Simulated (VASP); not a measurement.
Level of theory: PW91 GGA, VASP's PBE PAW potentials (set 64) (plane waves; VASP).

A VASP calculation is set up with these files.

**POSCAR**
```
ZnSe
1
    0.0000000000     2.8680258746     2.8680258746
    2.8680258746     0.0000000000     2.8680258746
    2.8680258746     2.8680258746     0.0000000000
Zn Se
1 1
Direct
  0.0000000000   1.0000000000   1.0000000000
  0.2500000000   0.2500000000   0.2500000000
```

KPOINTS:
```
k-points along high-symmetry lines
15
Line-mode
Reciprocal
  0.000000   0.000000   0.000000 ! GAMMA
 -0.500000  -0.500000   0.000000 ! X

 -0.500000  -0.500000   0.000000 ! X
 -0.375000  -0.375000   0.250000 ! U

 -0.375000  -0.000000   0.375000 ! K
  0.000000   0.000000   0.000000 ! GAMMA

  0.000000   0.000000   0.000000 ! GAMMA
 -0.000000   0.000000   0.500000 ! L

 -0.000000   0.000000   0.500000 ! L
 -0.500000  -0.250000   0.250000 ! W

 -0.500000  -0.250000   0.250000 ! W
 -0.500000  -0.500000   0.000000 ! X
```

INCAR:
```
ISMEAR = 0   ! Gaussian
ENCUT = 520
PREC = Accurate
GGA = 91
LASPH = .TRUE.   ! aspherical one-centre terms
LWAVE = .FALSE.
LORBIT = 11   ! lm-projected
NELM = 100
SIGMA = 0.05   ! width (eV)
SYSTEM = ZnSe
LMAXMIX = 4   ! l cut-off of mixed one-centre charges
EDIFF = 1E-7
LREAL = .FALSE.   ! projection in real space or not
ALGO = Normal
ICHARG = 11   ! fixed density
LCHARG = .FALSE.
```

POTCAR, in this order: Zn Se (PBE.64 set). Program: vasp_std. Read from the step before: CHGCAR.

What VASP printed:

OSZICAR:
```
       N       E                     dE             d eps       ncg     rms          rms(c)
DAV:   1     0.855463146010E+02    0.85546E+02   -0.91391E+03  2340   0.156E+03
DAV:   2     0.677857939069E+00   -0.84868E+02   -0.80935E+02  2515   0.275E+02
DAV:   3    -0.500230626848E+01   -0.56802E+01   -0.56057E+01  2850   0.692E+01
DAV:   4    -0.505875326086E+01   -0.56447E-01   -0.56426E-01  2575   0.733E+00
DAV:   5    -0.505906834271E+01   -0.31508E-03   -0.31508E-03  2830   0.497E-01
DAV:   6    -0.505907105126E+01   -0.27086E-05   -0.27086E-05  2670   0.471E-02
DAV:   7    -0.505907108654E+01   -0.35272E-07   -0.35268E-07  2809   0.489E-03
   1 F= -.50590711E+01 E0= -.50590711E+01  d E =-.541944E-11
```

**OUTCAR**
```
 val. band max:        1.2526609250   @ k =   0.0000   0.0000   0.0000

 cond. band min:       2.3897905734   @ k =   0.0000   0.0000   0.0000



 k-point     1 :       0.0000    0.0000    0.0000
  band No.  band energies     occupation
      1     -11.7681      2.00000
      2      -5.2104      2.00000
      3      -5.2104      2.00000
      4      -5.2104      2.00000
      5      -4.8756      2.00000
      6      -4.8756      2.00000
      7       1.2527      2.00000
      8       1.2527      2.00000
      9       1.2527      2.00000
     10       2.3898      0.00000
     11       7.0584      0.00000
     12       7.0584      0.00000
     13       7.0584      0.00000

 k-point     2 :      -0.0357   -0.0357    0.0000
  band No.  band energies     occupation
      1     -11.7576      2.00000
      2      -5.2109      2.00000
      3      -5.2081      2.00000
      4      -5.2081      2.00000
      5      -4.8765      2.00000
      6      -4.8751      2.00000
      7       1.0418      2.00000
      8       1.2161      2.00000
      9       1.2161      2.00000
     10       2.6124      0.00000
     11       6.9801      0.00000
     12       7.1141      0.00000
     13       7.1141      0.00000

 k-point     3 :      -0.0714   -0.0714    0.0000
  band No.  band energies     occupation
      1     -11.7263      2.00000
      2      -5.2121      2.00000
      3      -5.2013      2.00000
      4      -5.2013      2.00000
      5      -4.8792      2.00000
      6      -4.8735      2.00000
      7       0.6249      2.00000
      8       1.1116      2.00000
      9       1.1116      2.00000
     10       3.0616      0.00000
     11       6.7713      0.00000
     12       7.2764      0.00000
     13       7.2764      0.00000

 k-point     4 :      -0.1071   -0.1071    0.0000
  band No.  band energies     occupation
      1     -11.6753      2.00000
      2      -5.2136      2.00000
      3      -5.1901      2.00000
      4      -5.1901      2.00000
...
```

The density is held fixed in this step, so its total energy and stress have no physical meaning.

The compound is ZnSe in the zinc blende structure. It was relaxed first.
